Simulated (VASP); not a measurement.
Level of theory: PBE GGA, VASP's PBE PAW potentials (set 64) (plane waves; VASP).

Input for VASP

### INCAR
```
! general
SYSTEM  = CdI2
PREC    = Accurate
ENCUT   = 250
LREAL   = .FALSE.   ! projection in real space or not
LASPH   = .TRUE.

! electronic loop
EDIFF   = 1E-6
NELM    = 100   ! most electronic steps
ALGO    = Normal
LMAXMIX = 4   ! l cut-off of mixed one-centre charges

! smearing
ISMEAR  = 0   ! Gaussian
SIGMA   = 0.05

! functional
GGA     = PE

! ions
ISIF    = 2   ! forces and stress, cell fixed

! output
LWAVE   = .FALSE.
LCHARG  = .FALSE.
```

POSCAR:
```
CdI2
1
    2.1200000000    -3.6719480000     0.0000000000
    2.1200000000     3.6719480000     0.0000000000
    0.0000000000     0.0000000000     6.8600000000
Cd I
1 2
Direct
  0.0000000000   0.0000000000   0.0000000000
  0.3333330000   0.6666670000   0.2490000000
  0.6666670000   0.3333330000   0.7510000000
```

### KPOINTS
```
Automatic
0
gamma
 6 6 3
```

POTCAR, in this order: Cd I (PBE.64 set). Program: vasp_std.

Output of the run:

OSZICAR:
```
       N       E                     dE             d eps       ncg     rms          rms(c)
DAV:   1     0.109811487431E+03    0.10981E+03   -0.79782E+03   594   0.718E+02
DAV:   2    -0.510717005404E+00   -0.11032E+03   -0.10811E+03   739   0.198E+02
DAV:   3    -0.571867579641E+01   -0.52080E+01   -0.51980E+01   645   0.455E+01
DAV:   4    -0.580165471956E+01   -0.82979E-01   -0.82974E-01   925   0.565E+00
DAV:   5    -0.580207605853E+01   -0.42134E-03   -0.42134E-03   685   0.266E-01    0.624E+00
DAV:   6    -0.548575440815E+01    0.31632E+00   -0.75893E-01   588   0.880E+00    0.505E+00
DAV:   7    -0.546534130942E+01    0.20413E-01   -0.22985E-01   676   0.303E+00    0.213E+00
DAV:   8    -0.546498263825E+01    0.35867E-03   -0.27905E-02   626   0.175E+00    0.410E-01
DAV:   9    -0.546489179483E+01    0.90843E-04   -0.29282E-03   694   0.575E-01    0.112E-01
DAV:  10    -0.546489379090E+01   -0.19961E-05   -0.30657E-04   618   0.176E-01    0.288E-02
DAV:  11    -0.546490327646E+01   -0.94856E-05   -0.25342E-05   717   0.408E-02    0.146E-02
DAV:  12    -0.546490352734E+01   -0.25088E-06   -0.21154E-06   539   0.107E-02
   1 F= -.54649035E+01 E0= -.54649035E+01  d E =-.360417E-14
```

File OUTCAR:
```
------------------------ aborting loop because EDIFF is reached ----------------------------------------
  FORCE on cell =-STRESS in cart. coord.  units (eV):
  Direction    XX          YY          ZZ          XY          YZ          ZX
  --------------------------------------------------------------------------------------
  Total       -0.1929526     -0.1929526     -0.2193517     -0.0000000      0.0000000      0.0000000
  in kB       -2.8945077     -2.8945082     -3.2905244     -0.0000000      0.0000000      0.0000000
  external PRESSURE =      -3.0265134 kB  Pullay stress =       0.0000000 kB
  volume of cell :      106.80
      direct lattice vectors                 reciprocal lattice vectors
     2.120000000 -3.671948000  0.000000000     0.235849057 -0.136167506  0.000000000
     2.120000000  3.671948000  0.000000000     0.235849057  0.136167506  0.000000000
     0.000000000  0.000000000  6.860000000     0.000000000  0.000000000  0.145772595
  FREE ENERGIE OF THE ION-ELECTRON SYSTEM (eV)
  ---------------------------------------------------
  free  energy   TOTEN  =        -5.4649035273 eV

  energy  without entropy=       -5.4649035273  energy(sigma->0) =       -5.46490353
```
(Selected blocks of OUTCAR.)

**OUTCAR**
```
 val. band max:        2.0113956600   @ k =   0.1667   0.0000   0.0000

 cond. band min:       4.4293101237   @ k =   0.5000   0.0000   0.3333


 Fermi energy:         2.2707774858

 k-point     1 :       0.0000    0.0000    0.0000
  band No.  band energies     occupation
      1     -10.0962      2.00000
      2      -9.3801      2.00000
      3      -5.6075      2.00000
      4      -5.6075      2.00000
      5      -5.4910      2.00000
      6      -5.4043      2.00000
      7      -5.4043      2.00000
      8      -1.7169      2.00000
      9       1.7333      2.00000
     10       1.7333      2.00000
     11       1.8830      2.00000
     12       1.8830      2.00000
     13       1.9067      2.00000
     14       4.5296      0.00000
     15       6.4980      0.00000
     16       8.3723      0.00000
     17       8.3723      0.00000

 k-point     2 :       0.1667    0.0000    0.0000
  band No.  band energies     occupation
      1      -9.9616      2.00000
      2      -9.3629      2.00000
      3      -5.5843      2.00000
      4      -5.5413      2.00000
      5      -5.4579      2.00000
      6      -5.4086      2.00000
      7      -5.3958      2.00000
      8      -1.5922      2.00000
      9       0.5640      2.00000
     10       1.1810      2.00000
     11       1.2749      2.00000
     12       1.9323      2.00000
     13       2.0114      2.00000
     14       5.3359      0.00000
     15       7.1567      0.00000
     16       7.8823      0.00000
     17       8.6780      0.00000

 k-point     3 :       0.3333    0.0000    0.0000
  band No.  band energies     occupation
      1      -9.6508      2.00000
      2      -9.3418      2.00000
      3      -5.5655      2.00000
      4      -5.4862      2.00000
      5      -5.4041      2.00000
      6      -5.3658      2.00000
      7      -5.3219      2.00000
      8      -1.5522      2.00000
      9      -0.4840      2.00000
     10       0.1491      2.00000
     11       0.7317      2.00000
...
```

At this cut-off the stress carries a Pulay error, which pulls relaxed volumes low. Unless said otherwise, spin-orbit coupling is left out, though it shifts the bands of the heavy elements here.

The compound is CdI2 in the 1T layered structure. The cell was not relaxed at this level. The run is one of a series of settings (ENCUT = 250 against the base run), some of them coarse on purpose.
